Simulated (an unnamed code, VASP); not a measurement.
# TaS2 (2H-TaS2, 1 layer): VASP beside the unnamed code

Wanted: the spread between two codes on one cell, functional and k mesh. The structure shown is the end of the unnamed-code relaxation below.

Main program and level: unnamed code; plane waves, with VASP 6.6.1 beside it; PBE.

## 1. Set-up

The cell holds 3 atoms: 2 S and 1 Ta. Its edges and angles: a = 3.341 Å, b = 3.341 Å, c = 20.488 Å, α = 90.0°, β = 90.0°, γ = 120.0°. Vacuum lies along c.

Coordinates:

```cif
data_structure
_symmetry_space_group_name_H-M 'P 1'
_symmetry_Int_Tables_number 1
_cell_length_a 3.3408
_cell_length_b 3.3408
_cell_length_c 20.4880
_cell_angle_alpha 90.000
_cell_angle_beta 90.000
_cell_angle_gamma 120.000
_cell_volume 198.03
loop_
_atom_site_label
_atom_site_type_symbol
_atom_site_fract_x
_atom_site_fract_y
_atom_site_fract_z
_atom_site_occupancy
S1 S 0.33333 0.66667 0.42370 1
S2 S 0.33333 0.66667 0.57630 1
Ta3 Ta 0.00000 0.00000 0.50000 1
```

## 2. The unnamed code: relaxation, PBE

The unnamed code runs on its default PAW (the set named soft_2) files.

This run makes the geometry at which the two programs are then compared.

input.yaml

```yaml
crystal:
  lattice:
    - [3.34, 0.0, 0.0]
    - [-1.67, 2.8925248486, 0.0]
    - [0.0, 0.0, 20.4879602444]
  atoms:
    - { symbol: S, position: [0.3333333333, 0.6666666667, 0.4148778062] }
    - { symbol: Ta, position: [0.0, 0.0, 0.5] }
    - { symbol: S, position: [0.3333333333, 0.6666666667, 0.5851221938] }
kpoints:
  mp_grid: { grid: [12, 12, 1] }
hamiltonian:
  xc: pbe
scf:
  occupations: { method: fermi_dirac, width: 0.05 }
  convergence: { dr2_threshold: 1.0e-08 }
efield:
  axis: 3
  dipole_correction: true
  ramp_position: 0.97
  ramp_width: 0.04
relax:
  f_tol: 0.01
  cell: { fix: [c, alpha, beta] }
output:
  write_potential: true
  write_density: true
  volumetric_format: npy
```

Command:

```sh
$ dft run input.yaml --threads 4 --pin off --max-ram 8192MiB --backend cpu --events-out ev --progress --plain --runs-dir out
```

Numbers of over 12 decimals in the logs are rounded to 6 here.

Output:

```text
Warning: relax.cell: scf.convergence.dr2_threshold = 1e-8 eV is looser than the 3e-10 eV advised for a relaxation that steers and ends on the stress (1e-10 eV for each atom of the cell: 3). What an SCF threshold leaves in a stress goes as its square root, and in the free energy as the threshold itself, and one threshold admits the most on a small cell: [figures from the program's tests cut] Set scf.convergence.dr2_threshold to 3e-10 eV or tighter. The threshold is an SCF's pass mark: one that does not reach it within its budget of iterations ends unconverged, or closes short of it on a stop that the run arms, and scf.convergence.dr2_threshold's page says what that costs each kind of run
Engine: dft, x86_64-unknown-linux-gnu
Pseudopotentials: kind: paw
Pseudopotential: S, paw, valence charge 6, recommended cutoff 420 eV (normal), S.paw
Pseudopotential: Ta, paw, valence charge 13, recommended cutoff 420 eV (normal), Ta.paw
Functional definition: PBE
  parameter kappa = 0.804
  parameter beta = 0.066725
  exchange = pbe_x(kappa = kappa, mu = beta*pi^2/3)
  correlation = pbe_c(beta = beta)
Crystal: 3 atoms, lattice volume = 197.935 Å³
Basis set: ecut = 420 eV, 3885 PW (Γ), exchange–correlation on 48×48×288 points (8 copies of the dense FFT grid, shifted against one another)
Bands: 17, of which v1, the nominal top of the filled ones, is band 13 counted from 1 (12 counted from 0)
Symmetry: 6 space group operations
k-points: 19 of 144 (time reversal used)
Non-local potential: S, projectors of the file, l = 0: 2, l = 1: 2, l = 2: 2
Non-local potential: Ta, projectors of the file, l = 0: 3, l = 1: 2, l = 2: 2, l = 3: 1
PAW form: soft (Blöchl's): semilocal exchange-correlation on the pseudo side does not see the compensation charge
PAW one-centre angular grid: S, 110 points (default); XC on 64 Gauss nodes
PAW one-centre angular grid: Ta, 590 points (default); XC on 64 Gauss nodes
Initial density: superposition of atomic densities (neutral atoms: chi_scale 0, normalization atom), corrected by the library's trained network
Initial wavefunctions: pseudopotential atomic-orbital guess
Functional: x = pbe(κ = 0.804, μ = 0.219515), c = pbe(β = 0.066725)
SCF iter   1: F=—  HF=-11739.062645 eV  |F-HF|=—  |Δ(HF+E_count)|=         —  Δρ=2.47e-3  dr2=3.20e-2  ethr=1.77e-3  p=0.000 e·Å  D=1.05e-4 V/Å  ΔV_dip=-0.00 eV  dr2_dipole=9.24e-8  V_vac-E_F(+/−)=5.64/5.64 eV  ⟨swp⟩=8.9  Hψ=2080  notcnv=0
efield: sawtooth ramp at fractional position 0.9700 (set: `efield.ramp_position`, or a place that a band, a saddle search or an elastic batch's reference lends), width 0.0400; the density the first Hamiltonian is built on has a dipole p = 0.000 e·Å; the dipole correction subtracts the counter field D = 1.05e-4 V/Å, which shifts the + side's vacuum level by -0.00 eV against the − side's; the planar-averaged density in the ramp window peaks in size at 2.3e-5 e/Å³
preconditioner: auto → LDOS  [metal: Δε(μ)=0.075 eV  Ē_g=7.992 eV  σ=0.050 eV  W_gap=0.36  n_scr=12 (ndim 8)  ℏωp=10.9 eV  f_vac=0.656  D(μ)=2.67/eV (n_scr^D=10)  β→1.0]
SCF iter   2: F=—  HF=-11739.069008 eV  |F-HF|=—  |Δ(HF+E_count)|=   6.36e-3  Δρ=9.15e-4  dr2=1.41e-3  ethr=1.28e-4  p=-0.000 e·Å  D=-5.07e-5 V/Å  ΔV_dip=0.00 eV  dr2_dipole=1.32e-8  V_vac-E_F(+/−)=5.88/5.88 eV  ⟨swp⟩=2.2  Hψ=665  notcnv=0
SCF iter   3: F=—  HF=-11739.069197 eV  |F-HF|=—  |Δ(HF+E_count)|=   1.89e-4  Δρ=4.23e-4  dr2=1.14e-3  ethr=5.65e-6  p=0.000 e·Å  D=2.18e-6 V/Å  ΔV_dip=-0.00 eV  dr2_dipole=1.07e-10  V_vac-E_F(+/−)=5.85/5.85 eV  ⟨swp⟩=2.3  Hψ=520  notcnv=0
SCF iter   4: F=—  HF=-11739.069145 eV  |F-HF|=—  |Δ(HF+E_count)|=   5.15e-5  Δρ=1.36e-4  dr2=4.11e-5  ethr=4.56e-6  p=-0.000 e·Å  D=-6.24e-6 V/Å  ΔV_dip=0.00 eV  dr2_dipole=2.02e-9  V_vac-E_F(+/−)=5.87/5.87 eV  ⟨swp⟩=2.0  Hψ=434  notcnv=0
SCF iter   5: F=—  HF=-11739.069107 eV  |F-HF|=—  |Δ(HF+E_count)|=   3.83e-5  Δρ=4.87e-5  dr2=5.34e-6  ethr=1.64e-7  p=0.000 e·Å  D=2.21e-6 V/Å  ΔV_dip=-0.00 eV  dr2_dipole=3.49e-11  V_vac-E_F(+/−)=5.87/5.87 eV  ⟨swp⟩=2.4  Hψ=549  notcnv=0
SCF iter   6: F=—  HF=-11739.069095 eV  |F-HF|=—  |Δ(HF+E_count)|=   1.17e-5  Δρ=1.05e-5  dr2=1.25e-7  ethr=2.13e-8  p=0.000 e·Å  D=1.00e-6 V/Å  ΔV_dip=-0.00 eV  dr2_dipole=3.66e-12  V_vac-E_F(+/−)=5.87/5.87 eV  ⟨swp⟩=2.0  Hψ=479  notcnv=0
SCF iter   7: F=—  HF=-11739.069096 eV  |F-HF|=—  |Δ(HF+E_count)|=   6.47e-7  Δρ=2.89e-6  dr2=1.10e-8  ethr=4.99e-10  p=0.000 e·Å  D=1.40e-6 V/Å  ΔV_dip=-0.00 eV  dr2_dipole=4.63e-13  V_vac-E_F(+/−)=5.87/5.87 eV  ⟨swp⟩=2.6  Hψ=621  notcnv=0
[...]
SCF iter   3: F=—  HF=-11739.566325 eV  |F-HF|=—  |Δ(HF+E_count)|=   5.12e-5  Δρ=3.04e-5  dr2=4.50e-6  ethr=1.60e-7  p=0.000 e·Å  D=1.75e-6 V/Å  ΔV_dip=-0.00 eV  dr2_dipole=1.55e-12  V_vac-E_F(+/−)=5.93/5.93 eV  ⟨swp⟩=2.0  Hψ=455  notcnv=0
SCF iter   4: F=—  HF=-11739.566315 eV  |F-HF|=—  |Δ(HF+E_count)|=   1.06e-5  Δρ=1.05e-5  dr2=4.89e-7  ethr=1.80e-8  p=0.000 e·Å  D=1.42e-6 V/Å  ΔV_dip=-0.00 eV  dr2_dipole=2.09e-12  V_vac-E_F(+/−)=5.93/5.93 eV  ⟨swp⟩=2.0  Hψ=444  notcnv=0
SCF iter   5: F=-11739.566315 eV  HF=-11739.566315 eV  |F-HF|=3.40e-8  |Δ(HF+E_count)|=   2.26e-7  Δρ=2.01e-6  dr2=6.21e-9  ethr=4.00e-11  p=0.000 e·Å  D=1.08e-6 V/Å  ΔV_dip=-0.00 eV  dr2_dipole=8.24e-16  V_vac-E_F(+/−)=5.93/5.93 eV  ⟨swp⟩=9.2  Hψ=2546  notcnv=0
SCF 4 converged in 5 iterations: F = -11739.566315 eV  dr2 = 6.21e-9
relax step   4: F+E_penalty+E_count = -11739.56631488 eV  Δ(F+E_penalty+E_count) = -3.243e-4 eV  max|allowed force component| = 2.003e-3 eV/Å  Δτ_max = 0.0029 Å  P = -0.002 GPa  Ω = 198.031 Å³  energy of the carried Pulay correction = -3.853e-6 eV  fix = [c, alpha, beta]  reactions: c -0.006 GPa  (5 SCF iters, accepted)
Initial wavefunctions: pseudopotential atomic-orbital guess (no wavefunctions were taken with the density)
iter 1 solved again at ethr=3.84e-7 eV; its pass at ethr=3.10e-3 eV (dr2=9.60e-5 eV) is discarded
SCF iter   1: F=—  HF=-11739.566209 eV  |F-HF|=—  |Δ(HF+E_count)|=         —  Δρ=1.04e-5  dr2=1.12e-8  ethr=3.84e-7  p=0.000 e·Å  D=1.08e-6 V/Å  ΔV_dip=-0.00 eV  dr2_dipole=8.81e-13  V_vac-E_F(+/−)=5.93/5.93 eV  ⟨swp⟩=4.1  Hψ=3361  notcnv=0
efield: sawtooth ramp at fractional position 0.9700 (set: `efield.ramp_position`, or a place that a band, a saddle search or an elastic batch's reference lends), width 0.0400; the density the first Hamiltonian is built on has a dipole p = 0.000 e·Å; the dipole correction subtracts the counter field D = 1.08e-6 V/Å, which shifts the + side's vacuum level by -0.00 eV against the − side's; the planar-averaged density in the ramp window peaks in size at 2.7e-6 e/Å³
eigensolver tolerance schedule: the retry pair's looser diagonalisation over-reported the residual by 8572.54 of it (diagonalisation noise at an unbounded share of the residual, at the tolerance the schedule requests for it); recorded, not acted on — ethr = c·dr2/N_el stays at c = 1.0e-1
preconditioner: auto → LDOS  [metal: Δε(μ)=0.076 eV  Ē_g=8.631 eV  σ=0.050 eV  W_gap=0.36  n_scr=12 (ndim 8)  ℏωp=10.9 eV  f_vac=0.671  D(μ)=2.35/eV (n_scr^D=8)  β→1.0]
SCF iter   2: F=—  HF=-11739.566318 eV  |F-HF|=—  |Δ(HF+E_count)|=   1.09e-4  Δρ=1.34e-6  dr2=4.47e-9  ethr=4.00e-11  p=0.000 e·Å  D=1.46e-6 V/Å  ΔV_dip=-0.00 eV  dr2_dipole=2.56e-12  V_vac-E_F(+/−)=5.93/5.93 eV  ⟨swp⟩=10.1  Hψ=3068  notcnv=0
SCF iter   3: F=-11739.566318 eV  HF=-11739.566318 eV  |F-HF|=2.96e-7  |Δ(HF+E_count)|=   2.90e-7  Δρ=5.38e-7  dr2=7.08e-10  ethr=1.79e-11  p=0.000 e·Å  D=1.01e-6 V/Å  ΔV_dip=-0.00 eV  dr2_dipole=8.17e-14  V_vac-E_F(+/−)=5.93/5.93 eV  ⟨swp⟩=6.9  Hψ=2123  notcnv=0
SCF 5 converged in 3 iterations: F = -11739.566318 eV  dr2 = 7.08e-10
relax step   5: F+E_penalty+E_count = -11739.56631821 eV  Δ(F+E_penalty+E_count) = -3.332e-6 eV  max|allowed force component| = 1.988e-3 eV/Å  Δτ_max = 0.0000 Å  P = -0.001 GPa  Ω = 198.031 Å³  fix = [c, alpha, beta]  reactions: c -0.005 GPa  stress off target by 1.22e-3 GPa on what of the cell is left free  SCF on the basis re-selected at this cell (its energy is not comparable with the rows above)  (3 SCF iters)
basis re-selected at this cell: Δ(F+E_penalty+E_count) = -3.332e-6 eV, ΔP = +0.001 GPa vs the last step (what re-selecting the basis moved, of the pressure what is left beyond the Pulay correction that the steps carried, after the strain that the cell walked since its last selection, with what the two solves' SCF thresholds leave and, on support functions, any second-order correction that the steps lacked; it is no m [...]
WARN: The input density's exchange-correlation potential varies sharply where the density is thin. Do not read a vacuum level from v_tot or v_xc, or from such a field of the output density. On a cell that repeats whose density bears no net charge and no dipole along the vacuum's axis use v_es (v_loc + v_h of the components); under efield.dipole_correction with no amplitude use v_es + v_field, which holds any external [...]
SCF converged after 3 iterations
Free energy (F): -11739.566318 eV
Harris-Foulkes:  -11739.566318 eV  (|F-HF|=2.96e-7)
Internal energy: -11739.546905 eV  (E = F + TS)
E sigma→0 (E₀):  -11739.556612 eV
Entropy (-TS):   -0.019413 eV (-6.471 meV/atom)
Fermi energy:    -1.363941 eV
Dipole field:    D = 0.000001 V/Å  (p = 0.000002 e·Å, saw-weighted, corrected)
Work function:   Φ+ = 5.9272 eV   Φ− = 5.9272 eV
Levels:          The Fermi level and band energies are counted from a zero that moves with the ramp; work functions are not
--- Per-component energies (eV) ---
  E_band       = -464.600431
  E_kinetic    = 579.231733
  E_local      = -13621.594077  (includes V_loc(G=0)·N_el)
  E_nonlocal   = 70.958141
  E_hartree    = 6504.371552
  E_xc         = -412.786927
  E_vxc        = -379.020829  (∫ρ·V_xc dr)
  E_paw        = -9597.137982  (= ΣΔE_a)
  E_vpaw       = -122.917232  (= ΣTr[D̂ρ^β])
  E_aug_tail   = 0.000156  (compensation charges beyond the density's cutoff)
  E_efield     = 0.000000  (sawtooth field / dipole correction)
  E_vefield    = -0.000007  (∫n·V_field dr)
  E_ewald      = 4737.410498
  E_smearing   = -0.019413  (= −TS)
  E_closure    = -0.000000  (closes the sum)
  Σ components = -11739.566318   (vs F -11739.566318, Δ=0.00e0)
--- Forces (eV/Å), atoms counted from 1 ---
  atom   1  S      0.00000000    -0.00000000     0.00198573
  atom   2  Ta    -0.00000000    -0.00000000     0.00000180
  atom   3  S      0.00000000    -0.00000000    -0.00198774
  max |Σ_I F_I| component: 2.11e-7 eV/Å
--- Stress (GPa, compression-positive) ---
        0.001224       0.000000      -0.000000
        0.000000       0.001224       0.000000
       -0.000000       0.000000      -0.005098
  P = ⅓ Tr σ = -0.0009 GPa (-0.009 kbar)
--- Band table (eV; the first three rows and the last of 19) ---
  k-point 0: bands = [... 9 lower, -2.8912, -2.6837, -2.6837, -0.3344, 1.8642, 1.8642, 1.9599, 1.9599]
  k-point 1: bands = [... 9 lower, -3.3088, -2.8392, -2.4652, -0.4362, 1.7973, 1.8111, 1.8973, 2.0712]
  k-point 2: bands = [... 9 lower, -3.4855, -3.2064, -2.4446, -0.7991, 1.6290, 1.7756, 1.8869, 2.5646]
  k-point 18: bands = [... 9 lower, -4.8265, -4.0794, -3.1183, -0.6894, 0.9680, 2.8775, 3.3316, 4.4227]
--- Relaxed structure (4 steps of the walk, 4 accepted, 1 SCFs on fresh bases) ---
  F+E_penalty+E_count = -11739.56631821 eV   max|allowed force component| = 1.988e-3 eV/Å   (the final SCF, on the basis selected at the relaxed cell)
  cell:  # Å, volume = 198.0308 Å³
    - [3.340810, 0.0, 0]
    - [-1.670405, 2.893226, 0]
    - [0, 0, 20.4879602444]
  atoms:
    - { symbol: S, position: [0.333333, 0.666667, 0.423702] }
    - { symbol: Ta, position: [0, -2.878356051741208e-17, 0.500000] }
    - { symbol: S, position: [0.333333, 0.666667, 0.576298] }
```

The job ended after 12 s (4 threads of Intel Xeon Platinum 8259CL at 2.50GHz (Skylake/Cascade Lake), shared host; peak memory 0.54 GiB).

(Continued in part 2 of 2.)

[Lines on the potential files, build, host, timing and source positions are cut from VASP's logs without a mark.]

[Logs are printed without paths, hosts, clocks, repeated set-up lines and the standing remarks that a program may print on its own settings, such as how far it seeks lower states.]

[Hosts, paths, dates, database ids (printed as entryN), source tags and the programs' standing remarks are cut or masked in the printed files.]

[VASP runs that did not converge can be left out without a line of their own.]
